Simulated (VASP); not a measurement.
The system is TaAlO3.

```
Ta Al O
1.0
     2.39402    1.38219    5.15391
    -2.39402    1.38219    5.15391
     0.00000   -2.76438    5.15391
Ta Al O
2 2 6
Direct
  0.00000 0.00000 0.00000
  0.50000 0.50000 0.50000
  0.25000 0.25000 0.25000
  0.75000 0.75000 0.75000
  0.52640 0.97360 0.25000
  0.25000 0.52640 0.97360
  0.97360 0.25000 0.52640
  0.47360 0.02640 0.75000
  0.75000 0.47360 0.02640
  0.02640 0.75000 0.47360
```

The cell was built by a generator and needn't be a form met in nature.

* Program: VASP 6.6.1
* Task: relaxation of cell and atoms
* Functional: PBE
* Potentials or basis: VASP PAW PBE potentials, release 64 (Ta_pv, Al, O)
* Cutoff: 520 eV
* k mesh: 4 × 4 × 4
* Occupations: gaussian, width 0.15 eV
* Spin: no spin polarisation

At the start: pressure 128.6 GPa; volume 10.23 Å³/atom.

Task: How do energy, volume and symmetry change on relaxing?

Result: Over 15 steps the energy falls by 2776.7 meV/atom and the volume is 11.75 Å³/atom (+14.8 %); space group R-3c (No. 167, to 0.05 Å).

Step by step:
| step | energy change (eV) | largest force (eV/Å) | pressure (GPa) | volume (Å³) |
| --- | --- | --- | --- | --- |
| 1 | 0.0000 | 30.9926 | 128.62 | 102.33 |
| 2 | 287.3841 | 0.5207 | -6.54 | 259.09 |
| 3 | 11.7744 | 1.0742 | -61.09 | 246.08 |
| 4 | -9.3303 | 0.3974 | -51.77 | 202.35 |
| 5 | -24.4234 | 0.4314 | -25.11 | 147.74 |
| 6 | -25.5911 | 0.3046 | -15.57 | 135.45 |
| 7 | -25.9679 | 0.1485 | -7.24 | 126.59 |
| 8 | -26.7263 | 1.3814 | 7.34 | 114.14 |
| 9 | -26.9432 | 0.9633 | 18.87 | 108.15 |
| 10 | -26.9485 | 1.1898 | 15.45 | 109.68 |
| 11 | -26.9532 | 1.1143 | 16.32 | 109.17 |
| 12 | -27.3461 | 0.7166 | -11.81 | 124.72 |
| 13 | -27.5341 | 0.8116 | -3.34 | 118.72 |
| 14 | -27.7449 | 0.2748 | -0.97 | 117.82 |
| 15 | -27.7671 | 0.0228 | 0.14 | 117.45 |

Final structure:
```
Ta Al O
1.0
     2.48808    1.43649    5.47702
    -2.48808    1.43649    5.47702
     0.00000   -2.87299    5.47702
Ta Al O
2 2 6
Direct
  0.00000 0.00000 0.00000
  0.50000 0.50000 0.50000
  0.25000 0.25000 0.25000
  0.75000 0.75000 0.75000
  0.60746 0.89254 0.25000
  0.25000 0.60746 0.89254
  0.89254 0.25000 0.60746
  0.39254 0.10746 0.75000
  0.75000 0.39254 0.10746
  0.10746 0.75000 0.39254
```

Caveat: the k mesh is coarse (spacing up to 0.39 Å⁻¹), so the values aren't converged; the relaxation stopped at a loose force limit of 0.08 eV/Å, so its end isn't a converged minimum.

The PBE cell relaxation behind this (10 atoms in its input) needed 23 min (wall time) on one MPI rank of Intel Xeon Platinum 8175M (Skylake/Cascade Lake). The command was `mpirun -np 1 vasp_std > vasp.out`. The host was shared with other jobs, which can slow a run.
